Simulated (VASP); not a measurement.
These are PBE GGA, VASP's PBE PAW potentials (set 64) (plane waves; VASP 6.6.1) values and carry that method's errors.

A VASP calculation is set up with these files.

### POSCAR
```
Tb
1
    3.5791780000     0.0000000000     0.0000000000
   -1.7895890000     3.0996590000     0.0000000000
    0.0000000000     0.0000000000    11.5160290000
Tb
4
Direct
  0.0163000000  -0.0020780000  -0.0000760000
 -0.0012910000   0.0100820000   0.5019760000
  0.3253660000   0.6573670000   0.2488840000
  0.6596240000   0.3346290000   0.7492160000
```

INCAR:
```
ALGO = Normal
EDIFF = 1E-6
ENCUT = 300
GGA = PE
ISIF = 2
ISMEAR = -1
ISPIN = 2
LASPH = .True.
LCHARG = .False.
LMAXMIX = 6
LORBIT = 11
LREAL = .False.
LWAVE = .False.
MAGMOM = 4*6.0
NELM = 100
PREC = Accurate
SIGMA = 0.1
SYSTEM = Tb
```

KPOINTS:
```
Automatic mesh
0
Gamma
5 5 2
0 0 0
```

POTCAR, in this order: Tb (PBE.64 set). Program: vasp_std.

The resulting files:

**OUTCAR**
```
 ion  position               nearest neighbor table
   1  0.016  0.998  1.000-   3 3.50   4 3.51   3 3.52   4 3.55
   2  0.999  0.010  0.502-   4 3.51   4 3.51   4 3.53   3 3.54
   3  0.325  0.657  0.249-   1 3.50   1 3.52   2 3.54
   4  0.660  0.335  0.749-   2 3.51   1 3.51   2 3.51   2 3.53   1 3.55
  LATTYP: Found a hexagonal cell.
 ALAT       =     3.5791780000
 C/A-ratio  =     3.2175066454
 Subroutine PRICEL returns:
 Original cell was already a primitive cell.
 Subroutine GETGRP returns: Found  1 space group operations
The static configuration has the point symmetry C_1 .
The dynamic configuration has the point symmetry C_1 .
The overall configuration has the point symmetry C_1 .
 Subroutine INISYM returns: Found  1 space group operations
 Subroutine IBZKPT returns following result:
 Found     26 irreducible k-points:

 Following reciprocal coordinates:
            Coordinates               Weight
  0.000000  0.000000  0.000000      1.000000
  0.200000 -0.000000  0.000000      2.000000
  0.000000  0.200000  0.000000      2.000000
 -0.200000  0.200000  0.000000      2.000000
  0.400000 -0.000000  0.000000      2.000000
  0.000000  0.400000  0.000000      2.000000
 -0.400000  0.400000  0.000000      2.000000
  0.200000  0.200000  0.000000      2.000000
 -0.200000  0.400000  0.000000      2.000000
 -0.400000  0.200000  0.000000      2.000000
  0.400000  0.200000  0.000000      2.000000
 -0.200000 -0.400000  0.000000      2.000000
  0.400000  0.400000  0.000000      2.000000
  0.000000  0.000000  0.500000      1.000000
  0.200000 -0.000000  0.500000      2.000000
  0.000000  0.200000  0.500000      2.000000
 -0.200000  0.200000  0.500000      2.000000
  0.400000 -0.000000  0.500000      2.000000
  0.000000  0.400000  0.500000      2.000000
 -0.400000  0.400000  0.500000      2.000000
  0.200000  0.200000  0.500000      2.000000
 -0.200000  0.400000  0.500000      2.000000
 -0.400000  0.200000  0.500000      2.000000
  0.400000  0.200000  0.500000      2.000000
 -0.200000 -0.400000  0.500000      2.000000
  0.400000  0.400000  0.500000      2.000000
   k-points           NKPTS =     26   k-points in BZ     NKDIM =     26   number of bands    NBANDS=     57
   number of dos      NEDOS =    301   number of ions     NIONS =      4
   total plane-waves  NPLWV =  28000
   dimension x,y,z NGX =    20 NGY =   20 NGZ =   70
   dimension x,y,z NGXF=    40 NGYF=   40 NGZF=  140
   ions per type =               4
   PREC   = accura    normal or accurate (medium, high low for compatibility)
   ISTART =      0    job   : 0-new  1-cont  2-samecut
   ICHARG =      2    charge: 1-file 2-atom 10-const
   ISPIN  =      2    spin polarized calculation?
   LNONCOLLINEAR =      F non collinear calculations
   LSORBIT =      F    spin-orbit coupling
   INIWAV =      1    electr: 0-lowe 1-rand  2-diag
   ENCUT  =  300.0 eV  22.05 Ry    4.70 a.u.   5.05  5.05 16.26*2*pi/ulx,y,z
   NELM   =    100;   NELMIN=  2; NELMDL= -5     # of ELM steps
   EDIFF  = 0.1E-05   stopping-criterion for ELM
   LREAL  =      F    real-space projection
   NLSPLINE    = F    spline interpolate recip. space projectors
   LMAXMIX     =    6 max onsite mixed and CHGCAR
   VOSKOWN=      0    Vosko Wilk Nusair interpolation
   EDIFFG = 0.1E-04   stopping-criterion for IOM
   NSW    =      0    number of steps for IOM
   NBLOCK =      1;   KBLOCK =      1    inner block; outer block
   IBRION =     -1    ionic relax: 0-MD 1-quasi-New 2-CG
   NFREE  =      0    steps in history (QN), initial steepest desc. (CG)
   ISIF   =      2    stress and relaxation
   ISYM   =      2    0-nonsym 1-usesym 2-fastsym
   TEIN   =    0.0    initial temperature
   TEBEG  =    0.0;   TEEND  =   0.0 temperature during run
...
```

**OSZICAR**
```
...
DAV:  12    -0.448265108225E+02    0.21974E+02   -0.18557E+01  9361   0.178E+01    0.817E+01
DAV:  13    -0.634574357144E+02   -0.18631E+02   -0.10980E+02  8491   0.543E+01    0.233E+02
DAV:  14    -0.691910750365E+02   -0.57336E+01   -0.17866E+01 10337   0.139E+01    0.155E+02
DAV:  15    -0.432564367608E+02    0.25935E+02   -0.41993E+01  8666   0.324E+01    0.874E+01
DAV:  16    -0.489200669452E+02   -0.56636E+01   -0.56288E+01  9069   0.985E+01    0.108E+02
DAV:  17    -0.471228913868E+02    0.17972E+01   -0.68789E+00 10206   0.930E+00    0.102E+02
DAV:  18    -0.472746687090E+02   -0.15178E+00   -0.20428E+00  8741   0.121E+01    0.106E+02
DAV:  19    -0.512180932382E+02   -0.39434E+01   -0.18284E+01  7905   0.440E+01    0.118E+02
DAV:  20    -0.441569349913E+02    0.70612E+01   -0.35424E+00  9533   0.113E+01    0.958E+01
DAV:  21    -0.391992133040E+02    0.49577E+01   -0.48495E+00  9024   0.195E+01    0.754E+01
DAV:  22    -0.397040659874E+02   -0.50485E+00   -0.21140E+00  9171   0.111E+01    0.711E+01
DAV:  23    -0.406041414993E+02   -0.90008E+00   -0.22894E+00  9605   0.134E+01    0.661E+01
DAV:  24    -0.392532465574E+02    0.13509E+01   -0.18768E+00  9092   0.173E+01    0.537E+01
DAV:  25    -0.382906840204E+02    0.96256E+00   -0.18744E+00  9073   0.132E+01    0.364E+01
DAV:  26    -0.377876470343E+02    0.50304E+00   -0.13654E+00  9536   0.771E+00    0.339E+01
DAV:  27    -0.375654620534E+02    0.22218E+00   -0.52685E-01  9897   0.415E+00    0.335E+01
DAV:  28    -0.376658256230E+02   -0.10036E+00   -0.45769E-01 10112   0.331E+00    0.336E+01
DAV:  29    -0.373565341613E+02    0.30929E+00   -0.14493E+00  7917   0.684E+00    0.269E+01
DAV:  30    -0.379212262094E+02   -0.56469E+00   -0.12562E+00  8977   0.665E+00    0.314E+01
DAV:  31    -0.382192162153E+02   -0.29799E+00   -0.48525E-01  9263   0.418E+00    0.293E+01
DAV:  32    -0.382969381271E+02   -0.77722E-01   -0.18168E-01  9548   0.351E+00    0.280E+01
DAV:  33    -0.383172160935E+02   -0.20278E-01   -0.19790E-01  9287   0.395E+00    0.248E+01
DAV:  34    -0.382538376742E+02    0.63378E-01   -0.15229E-01 10069   0.293E+00    0.212E+01
DAV:  35    -0.382359152819E+02    0.17922E-01   -0.78792E-02 10984   0.250E+00    0.196E+01
DAV:  36    -0.381102242794E+02    0.12569E+00   -0.17185E-01  8820   0.463E+00    0.147E+01
DAV:  37    -0.380561943795E+02    0.54030E-01   -0.30937E-01  8849   0.538E+00    0.116E+01
DAV:  38    -0.380760041878E+02   -0.19810E-01   -0.61810E-02  9705   0.281E+00    0.112E+01
DAV:  39    -0.380603446440E+02    0.15660E-01   -0.21368E-02 10191   0.238E+00    0.102E+01
DAV:  40    -0.380640135203E+02   -0.36689E-02   -0.48952E-02  9740   0.255E+00    0.100E+01
DAV:  41    -0.381055995025E+02   -0.41586E-01   -0.10620E-01  9142   0.381E+00    0.116E+01
DAV:  42    -0.381182547954E+02   -0.12655E-01   -0.25474E-02  9692   0.243E+00    0.125E+01
DAV:  43    -0.381035110986E+02    0.14744E-01   -0.70796E-03 10649   0.782E-01    0.118E+01
DAV:  44    -0.380987123882E+02    0.47987E-02   -0.27296E-03 11192   0.488E-01    0.113E+01
DAV:  45    -0.381097616745E+02   -0.11049E-01   -0.34482E-03 10038   0.857E-01    0.115E+01
DAV:  46    -0.381219997669E+02   -0.12238E-01   -0.75141E-03  9245   0.156E+00    0.108E+01
DAV:  47    -0.381139222760E+02    0.80775E-02   -0.12797E-01  8520   0.325E+00    0.839E+00
DAV:  48    -0.381471169752E+02   -0.33195E-01   -0.32368E-02  9723   0.175E+00    0.892E+00
DAV:  49    -0.381449204336E+02    0.21965E-02   -0.53549E-03 10288   0.101E+00    0.881E+00
DAV:  50    -0.381371953118E+02    0.77251E-02   -0.29670E-03  9765   0.746E-01    0.883E+00
DAV:  51    -0.381722434399E+02   -0.35048E-01   -0.15410E-01  7530   0.661E+00    0.102E+01
DAV:  52    -0.381266226101E+02    0.45621E-01   -0.32492E-02  8978   0.187E+00    0.101E+01
DAV:  53    -0.381200408655E+02    0.65817E-02   -0.64456E-03  9680   0.433E-01    0.103E+01
DAV:  54    -0.381113459080E+02    0.86950E-02   -0.79486E-04 10746   0.275E-01    0.101E+01
DAV:  55    -0.381140133881E+02   -0.26675E-02   -0.43522E-04 10686   0.175E-01    0.101E+01
DAV:  56    -0.380656556500E+02    0.48358E-01   -0.16915E+00  8114   0.122E+01    0.219E+01
DAV:  57    -0.379848476845E+02    0.80808E-01   -0.11717E-01  9213   0.303E+00    0.212E+01
DAV:  58    -0.379369291601E+02    0.47919E-01   -0.35510E-02 10701   0.163E+00    0.201E+01
DAV:  59    -0.379377334906E+02   -0.80433E-03   -0.91628E-03 10416   0.466E-01    0.201E+01
DAV:  60    -0.379335810714E+02    0.41524E-02   -0.19671E-03 10793   0.409E-01    0.202E+01
DAV:  61    -0.378409795594E+02    0.92602E-01   -0.68371E-01  8128   0.865E+00    0.146E+01
DAV:  62    -0.378676682838E+02   -0.26689E-01   -0.62801E-01  8572   0.595E+00    0.985E+00
DAV:  63    -0.380401454803E+02   -0.17248E+00   -0.11387E-01  9499   0.449E+00    0.945E+00
DAV:  64    -0.380566598916E+02   -0.16514E-01   -0.90790E-02  8722   0.459E+00    0.748E+00
DAV:  65    -0.380822755232E+02   -0.25616E-01   -0.71314E-02  9803   0.336E+00    0.789E+00
DAV:  66    -0.381171144381E+02   -0.34839E-01   -0.81415E-02  9597   0.487E+00    0.812E+00
DAV:  67    -0.381154536322E+02    0.16608E-02   -0.19465E-02 10365   0.138E+00    0.849E+00
DAV:  68    -0.381135109541E+02    0.19427E-02   -0.64486E-03 10910   0.616E-01    0.883E+00
DAV:  69    -0.380982845146E+02    0.15226E-01   -0.54023E-03 10161   0.928E-01    0.888E+00
DAV:  70    -0.380860495036E+02    0.12235E-01   -0.83558E-03  9429   0.135E+00    0.888E+00
DAV:  71    -0.382173733801E+02   -0.13132E+00   -0.32545E-01  7691   0.586E+00    0.140E+01
DAV:  72    -0.381307166911E+02    0.86657E-01   -0.49579E-02  9319   0.257E+00    0.120E+01
DAV:  73    -0.380986723150E+02    0.32044E-01   -0.33370E-02  8996   0.194E+00    0.106E+01
DAV:  74    -0.380916831495E+02    0.69892E-02   -0.18869E-02  9386   0.157E+00    0.956E+00
DAV:  75    -0.380946889752E+02   -0.30058E-02   -0.89569E-03  9955   0.124E+00    0.911E+00
DAV:  76    -0.380421141774E+02    0.52575E-01   -0.33511E-01  8278   0.568E+00    0.731E+00
DAV:  77    -0.380716259094E+02   -0.29512E-01   -0.58759E-02  9885   0.334E+00    0.781E+00
DAV:  78    -0.380622765756E+02    0.93493E-02   -0.59197E-02  9454   0.256E+00    0.880E+00
DAV:  79    -0.380572569708E+02    0.50196E-02   -0.25137E-02 10279   0.195E+00    0.878E+00
DAV:  80    -0.380510354924E+02    0.62215E-02   -0.71907E-03 11136   0.685E-01    0.871E+00
DAV:  81    -0.380810279838E+02   -0.29992E-01   -0.11143E-02  9116   0.168E+00    0.922E+00
DAV:  82    -0.380749671882E+02    0.60608E-02   -0.15283E-02  9536   0.172E+00    0.964E+00
DAV:  83    -0.380704769764E+02    0.44902E-02   -0.19628E-03 10699   0.253E-01    0.973E+00
DAV:  84    -0.380675385947E+02    0.29384E-02   -0.25764E-04 10770   0.895E-02    0.976E+00
DAV:  85    -0.380648207658E+02    0.27178E-02   -0.83427E-05  9692   0.118E-01    0.970E+00
DAV:  86    -0.380454403225E+02    0.19380E-01   -0.68338E-02  7694   0.314E+00    0.878E+00
DAV:  87    -0.380758729494E+02   -0.30433E-01   -0.22482E-02  8794   0.181E+00    0.816E+00
DAV:  88    -0.380878025865E+02   -0.11930E-01   -0.21919E-02  8771   0.166E+00    0.856E+00
DAV:  89    -0.380893655323E+02   -0.15629E-02   -0.16156E-02  9393   0.164E+00    0.923E+00
DAV:  90    -0.380684881833E+02    0.20877E-01   -0.14422E-02  8592   0.200E+00    0.929E+00
DAV:  91    -0.380178555455E+02    0.50633E-01   -0.56630E-02  8403   0.341E+00    0.104E+01
DAV:  92    -0.380198333399E+02   -0.19778E-02   -0.17518E-02 10281   0.126E+00    0.103E+01
DAV:  93    -0.380075597514E+02    0.12274E-01   -0.37926E-03 10017   0.385E-01    0.103E+01
DAV:  94    -0.380018170297E+02    0.57427E-02   -0.57949E-04 10616   0.191E-01    0.103E+01
DAV:  95    -0.379973864661E+02    0.44306E-02   -0.20311E-04 10781   0.178E-01    0.103E+01
DAV:  96    -0.379313635126E+02    0.66023E-01   -0.78097E-01  8948   0.111E+01    0.895E+00
DAV:  97    -0.380365872301E+02   -0.10522E+00   -0.71786E-02  9270   0.399E+00    0.810E+00
DAV:  98    -0.380161225382E+02    0.20465E-01   -0.11358E-01  9474   0.313E+00    0.963E+00
DAV:  99    -0.380002096006E+02    0.15913E-01   -0.74752E-02  9974   0.319E+00    0.112E+01
DAV: 100    -0.380018195693E+02   -0.16100E-02   -0.15690E-02 10867   0.133E+00
   1 F= -.38001820E+02 E0= -.37652186E+02  d E =-.699268E+00  mag=    24.0898
```

### OUTCAR
```
------------------------ aborting loop EDIFF was not reached (unconverged)  ----------------------------
  FORCE on cell =-STRESS in cart. coord.  units (eV):
  Direction    XX          YY          ZZ          XY          YZ          ZX
  --------------------------------------------------------------------------------------
  Total       10.7996062     10.9793836      0.0084894      0.3157380      0.4112037      0.8161238
  in kB      135.4311411    137.6856170      0.1064598      3.9594737      5.1566501     10.2345002
  external PRESSURE =      91.0744060 kB  Pullay stress =       0.0000000 kB
  volume of cell :      127.76
      direct lattice vectors                 reciprocal lattice vectors
     3.579178000  0.000000000  0.000000000     0.279393760  0.161308066  0.000000000
    -1.789589000  3.099659000  0.000000000     0.000000000  0.322616133  0.000000000
     0.000000000  0.000000000 11.516029000     0.000000000  0.000000000  0.086835488
 POSITION                                       TOTAL-FORCE (eV/Angst)
 -----------------------------------------------------------------------------------
     -1.72753      3.09322     11.51515        -0.071461     -0.012189     -0.167839
      3.55651      0.03125      5.78077        -0.000505     -0.035799      0.058892
     -0.01187      2.03761      2.86616         0.021184      0.042658     -0.291879
      1.76206      1.03724      8.62799         0.050782      0.005329      0.400827
 -----------------------------------------------------------------------------------
    total drift:                               -0.013141      0.008054      0.133826
  FREE ENERGIE OF THE ION-ELECTRON SYSTEM (eV)
  ---------------------------------------------------
  free  energy   TOTEN  =       -38.0018195693 eV

  energy  without entropy=      -37.3025516590  energy(sigma->0) =      -37.65218561

 total charge

# of ion       s       p       d       f       tot
--------------------------------------------------
    1        2.084   5.577   0.492   8.750  16.903
    2        2.083   5.577   0.488   8.015  16.163
    3        2.085   5.579   0.490   7.848  16.001
    4        2.085   5.577   0.495   8.134  16.291
--------------------------------------------------
tot          8.338  22.310   1.964  32.746  65.359

 magnetization (x)

# of ion       s       p       d       f       tot
--------------------------------------------------
    1        0.003  -0.038   0.099   5.049   5.113
    2        0.002  -0.036   0.115   5.784   5.865
    3        0.001  -0.036   0.103   5.952   6.021
    4        0.002  -0.033   0.118   5.667   5.754
--------------------------------------------------
tot          0.008  -0.143   0.436  22.451  22.753
```
(Selected blocks of OUTCAR.)

### stdout
```
...
DAV:  81    -0.380810279838E+02   -0.29992E-01   -0.11143E-02  9116   0.168E+00    0.922E+00
DAV:  82    -0.380749671882E+02    0.60608E-02   -0.15283E-02  9536   0.172E+00    0.964E+00
DAV:  83    -0.380704769764E+02    0.44902E-02   -0.19628E-03 10699   0.253E-01    0.973E+00
DAV:  84    -0.380675385947E+02    0.29384E-02   -0.25764E-04 10770   0.895E-02    0.976E+00
DAV:  85    -0.380648207658E+02    0.27178E-02   -0.83427E-05  9692   0.118E-01    0.970E+00
DAV:  86    -0.380454403225E+02    0.19380E-01   -0.68338E-02  7694   0.314E+00    0.878E+00
DAV:  87    -0.380758729494E+02   -0.30433E-01   -0.22482E-02  8794   0.181E+00    0.816E+00
DAV:  88    -0.380878025865E+02   -0.11930E-01   -0.21919E-02  8771   0.166E+00    0.856E+00
DAV:  89    -0.380893655323E+02   -0.15629E-02   -0.16156E-02  9393   0.164E+00    0.923E+00
DAV:  90    -0.380684881833E+02    0.20877E-01   -0.14422E-02  8592   0.200E+00    0.929E+00
DAV:  91    -0.380178555455E+02    0.50633E-01   -0.56630E-02  8403   0.341E+00    0.104E+01
DAV:  92    -0.380198333399E+02   -0.19778E-02   -0.17518E-02 10281   0.126E+00    0.103E+01
DAV:  93    -0.380075597514E+02    0.12274E-01   -0.37926E-03 10017   0.385E-01    0.103E+01
DAV:  94    -0.380018170297E+02    0.57427E-02   -0.57949E-04 10616   0.191E-01    0.103E+01
DAV:  95    -0.379973864661E+02    0.44306E-02   -0.20311E-04 10781   0.178E-01    0.103E+01
DAV:  96    -0.379313635126E+02    0.66023E-01   -0.78097E-01  8948   0.111E+01    0.895E+00
DAV:  97    -0.380365872301E+02   -0.10522E+00   -0.71786E-02  9270   0.399E+00    0.810E+00
DAV:  98    -0.380161225382E+02    0.20465E-01   -0.11358E-01  9474   0.313E+00    0.963E+00
DAV:  99    -0.380002096006E+02    0.15913E-01   -0.74752E-02  9974   0.319E+00    0.112E+01
DAV: 100    -0.380018195693E+02   -0.16100E-02   -0.15690E-02 10867   0.133E+00

 -----------------------------------------------------------------------------
|                                                                             |
|           W    W    AA    RRRRR   N    N  II  N    N   GGGG   !!!           |
|           W    W   A  A   R    R  NN   N  II  NN   N  G    G  !!!           |
|           W    W  A    A  R    R  N N  N  II  N N  N  G       !!!           |
|           W WW W  AAAAAA  RRRRR   N  N N  II  N  N N  G  GGG   !            |
|           WW  WW  A    A  R   R   N   NN  II  N   NN  G    G                |
|           W    W  A    A  R    R  N    N  II  N    N   GGGG   !!!           |
|                                                                             |
|     The electronic self-consistency was not achieved in the given           |
|     number of steps (NELM). The forces and other quantities evaluated       |
|     might not be reliable so examine the results carefully. If you find     |
|     spurious results, we suggest increasing NELM, if you were close to      |
|     convergence or switching to a different ALGO or adjusting the           |
|     density mixing parameters otherwise.                                    |
|                                                                             |
 -----------------------------------------------------------------------------

   1 F= -.38001820E+02 E0= -.37652186E+02  d E =-.699268E+00  mag=    24.0898
```

The run did not converge; its last values are not results.

At this cut-off the stress carries a Pulay error, which pulls relaxed volumes low.

The structure was generated: Tb was put into an ordered model structure, which need not be its known phase. The cell was not relaxed at this level, atoms are displaced from their ideal sites. The k-mesh is coarse (spacing up to 0.41 per Å, 2π included), so the numbers may not be converged in it.
